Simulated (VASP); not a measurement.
# ZrBi (Pm-3m) in VASP: a series of runs, part 2 of 2

VASP 6.6.1. The steps go on from the part before.

## 3. Single point, PBE

Contents of INCAR:

```
  ALGO = Normal
  EDIFF = 1E-6
  ENCUT = 500
  GGA = PE
  GGA_COMPAT = False
  ISIF = 2
  ISMEAR = 0
  LASPH = True
  LCHARG = False
  LREAL = False
  LWAVE = False
  NBANDS = 20
  NELM = 120
  PREC = Accurate
  SIGMA = 0.05
```

Contents of KPOINTS:

```
k-points
0
Gamma
  10 10 10
```

Contents of POSCAR:

```
ZrBi
1.0
    3.6579849387      0.0000000000      0.0000000000
    0.0000000000      3.6579849387      0.0000000000
    0.0000000000      0.0000000000      3.6579849387
Zr Bi
1 1
Direct
    0.0000000000      0.0000000000      0.0000000000
    0.5000000000      0.5000000000      0.5000000000
```

Potentials or basis: VASP PAW PBE potentials, release 64 (Zr_sv, Bi_d).

The run is started by

```sh
> cat potpaw_PBE.64/Zr_sv/POTCAR potpaw_PBE.64/Bi_d/POTCAR > POTCAR
> mpirun -np 1 vasp_std > vasp.out
```

OUTCAR:

```text
EDIFF = 1E-6
   ENCUT = 500
   GGA = PE
   ISIF = 2
   ISMEAR = 0
   LASPH = True
   LREAL = False
   NELM = 120
   PREC = Accurate

 ion  position               nearest neighbor table
   1  0.000  0.000  0.000-   2 3.17   2 3.17   2 3.17   2 3.17   2 3.17   2 3.17   2 3.17   2 3.17

   2  0.500  0.500  0.500-   1 3.17   1 3.17   1 3.17   1 3.17   1 3.17   1 3.17   1 3.17   1 3.17

  LATTYP: Found a simple cubic cell.
 ALAT       =     3.6579849387

  Lattice vectors:

 A1 = (   3.6579849387,   0.0000000000,   0.0000000000)
 A2 = (   0.0000000000,   3.6579849387,   0.0000000000)
 A3 = (   0.0000000000,   0.0000000000,   3.6579849387)

Analysis of symmetry for initial positions (statically):
=====================================================================
 Subroutine PRICEL returns:
 Original cell was already a primitive cell.

 Routine SETGRP: Setting up the symmetry group for a
 simple cubic supercell.

 Subroutine GETGRP returns: Found 48 space group operations
 (whereof 48 operations were pure point group operations)
 out of a pool of 48 trial point group operations.

The static configuration has the point symmetry O_h .

Analysis of symmetry for dynamics (positions and initial velocities):
=====================================================================
 Subroutine PRICEL returns:
 Original cell was already a primitive cell.

 Routine SETGRP: Setting up the symmetry group for a
 simple cubic supercell.

 Subroutine GETGRP returns: Found 48 space group operations
 (whereof 48 operations were pure point group operations)
 out of a pool of 48 trial point group operations.

The dynamic configuration has the point symmetry O_h .

 Subroutine INISYM returns: Found 48 space group operations
 (whereof 48 operations are pure point group operations),
 and found     1 'primitive' translations

----------------------------------------------------------------------------------------

                                     Primitive cell
[... 108 lines left out ...]
   IALGO  =     38    algorithm
   IMIX   =      4    mixing-type and parameters
     AMIX     =   0.40;   BMIX     =  1.00
     AMIX_MAG =   1.60;   BMIX_MAG =  1.00
  volume/ion in A,a.u.               =      24.47       165.16
  Fermi-wavevector in a.u.,A,eV,Ry     =   1.342623  2.537190 24.526369  1.802637
  Thomas-Fermi vector in A             =   2.470762
   LORBIT       =      0    0 simple, 1 ext, 2 COOP (PROOUT), +10 PAW based schemes
   GGA     = PE    functional components
   LHFCALC =     F    Hartree Fock is set to
   AEXX    =    0.0000 exact exchange contribution
   IVDW    =     0    specifies the selected vdW correction
   LEPSILON=     F    determine dielectric tensor
   LRPA    =     F    only Hartree local field effects (RPA)
 non-spin polarized calculation
 Gauss-broadening in eV      SIGMA  =   0.05
  energy-cutoff  :      500.00
  volume of cell :       48.95
 maximum number of plane-waves:      1267
 NGX is ok and might be reduce to    28
   NGX = 13   NGY = 13   NGZ = 13

 number of electron      26.9999994 magnetization

 Free energy of the ion-electron system (eV)
  ---------------------------------------------------
  ext. energy  EPLUGINS =         0.00000000
  ---------------------------------------------------
  free energy    TOTEN  =       -12.88064278 eV

  energy without entropy =      -12.87785373  energy(sigma->0) =      -12.87924826

 E-fermi :   9.5715     XC(G=0): -11.1670

 val. band max:        9.5555485971   @ k =   0.5000   0.2000   0.2000
 cond. band min:       9.5935884116   @ k =   0.4000   0.4000   0.2000
 fundamental gap:      0.0380398145
 Fermi energy:         9.5714928099

 k-point     1 :       0.0000    0.0000    0.0000
  band No.  band energies     occupation
      1     -39.5450      2.00000
      2     -17.5151      2.00000
      3     -17.5151      2.00000
      4     -17.5151      2.00000
      5     -12.7713      2.00000
      6     -12.7713      2.00000
[... 541 lines left out ...]
     19      17.0832      0.00000
     20      17.1690      0.00000

 [... further k-points ...]

------------------------ aborting loop because EDIFF is reached ----------------------------------------

  FORCE on cell =-STRESS in cart. coord.  units (eV):
  Direction    XX          YY          ZZ          XY          YZ          ZX
  --------------------------------------------------------------------------------------
  -------------------------------------------------------------------------------------
  Total       -0.0082844     -0.0082844     -0.0082844     -0.0000000      0.0000000      0.0000000
  in kB       -0.2711724     -0.2711724     -0.2711724     -0.0000000      0.0000000      0.0000000
  external PRESSURE =      -0.2711724 kB  Pullay stress =       0.0000000 kB

 VOLUME and BASIS-vectors are now :
 -----------------------------------------------------------------------------
  energy-cutoff  :      500.00
  volume of cell :       48.95
      direct lattice vectors                 reciprocal lattice vectors
     3.657984939  0.000000000  0.000000000     0.273374554  0.000000000  0.000000000
     0.000000000  3.657984939  0.000000000     0.000000000  0.273374554  0.000000000
     0.000000000  0.000000000  3.657984939     0.000000000  0.000000000  0.273374554

 POSITION                                       TOTAL-FORCE (eV/Angst)
 -----------------------------------------------------------------------------------
      0.00000      0.00000      0.00000         0.000000      0.000000      0.000000
      1.82899      1.82899      1.82899         0.000000      0.000000      0.000000
 -----------------------------------------------------------------------------------
    total drift:                                0.000000      0.000000      0.000000

  FREE ENERGIE OF THE ION-ELECTRON SYSTEM (eV)
  ---------------------------------------------------
  free  energy   TOTEN  =       -12.8806427847 eV

  energy  without entropy=      -12.8778537304  energy(sigma->0) =      -12.87924826
```

Wall time 33 s (1 thread of Intel Xeon (Emerald Rapids), shared host); peak memory 0.19 GiB.

What came out:

```yaml
Free_energy: -12.8806 eV
Pressure: 0.0 GPa
Band_gap_on_the_k_mesh: zero (an odd number of electrons rules out a gap without spin polarisation)
```

Caveat: spin-orbit coupling is left out, which moves the levels of the heavy elements.

## 4. Single point, PBE (23.98 Å³/atom)

This run uses another cell than the first one, of 23.98 Å³/atom.

Contents of INCAR:

```
PREC = Accurate
ENCUT = 500
EDIFF = 1E-6
ISMEAR = 0
SIGMA = 0.05
LREAL = F
LASPH = T
NELM = 120
ALGO = Normal
ISIF = 2
LWAVE = F
LCHARG = F
GGA = PE
NBANDS = 20
GGA_COMPAT = F
```

Contents of KPOINTS:

```
regular mesh
0
Gamma
  10 10 10
```

Contents of POSCAR:

```
ZrBi
1.0
    3.6334339645      0.0000000000      0.0000000000
    0.0000000000      3.6334339645      0.0000000000
    0.0000000000      0.0000000000      3.6334339645
Zr Bi
1 1
Direct
    0.0000000000      0.0000000000      0.0000000000
    0.5000000000      0.5000000000      0.5000000000
```

The run is started by

```sh
> cat potpaw_PBE.64/Zr_sv/POTCAR potpaw_PBE.64/Bi_d/POTCAR > POTCAR
> mpirun -np 1 vasp_std > vasp.out
```

It took 38 s on 1 thread of Intel Xeon 8481C, shared host; peak memory 0.19 GiB.

Results (log left out):

```
Free energy            : -12.8749 eV
Pressure               : 1.8 GPa
Band gap on the k mesh : zero (an odd number of electrons rules out a gap without spin polarisation)
```

Levels at points of the mesh, in eV from the Fermi level:
| k point | band 11 | band 12 | band 13 | band 14 | band 15 | band 16 |
| --- | --- | --- | --- | --- | --- | --- |
| (0.00, 0.00, 0.00) | -1.16 | -1.16 | 0.91 | 0.91 | 0.91 | 2.33 |
| (0.50, 0.00, 0.00) | -5.76 | -0.93 | -0.93 | -0.74 | 2.33 | 3.37 |
| (0.50, 0.50, 0.00) | -3.42 | -3.42 | -1.19 | 1.12 | 1.12 | 2.16 |
| (0.50, 0.50, 0.50) | -4.25 | -4.25 | -4.25 | 3.17 | 3.17 | 3.17 |

Caveat: spin-orbit coupling is left out, which moves the levels of the heavy elements.

## 5. The runs side by side

```tsv
cell	k mesh	gap on the mesh (eV)	pressure (GPa)
a = 3.658 Å, 2 atoms	10 × 10 × 10, shifted	none	0.1
a = 3.658 Å, 2 atoms	10 × 10 × 10	none	0.0
a = 3.633 Å, 2 atoms	10 × 10 × 10	none	1.8
```

Alike in all rows: task single point; level PBE; potentials or basis VASP PAW PBE potentials, release 64 (Zr_sv, Bi_d); no spin polarisation; cutoff (eV) 500; smearing gaussian 0.05 eV.

Caveats: spin-orbit coupling is left out, which moves the levels of the heavy elements.

Absolute energies hang on the potentials; compare differences alone.

The gap in the log of VASP goes by the Fermi energy; the results here count the filled bands.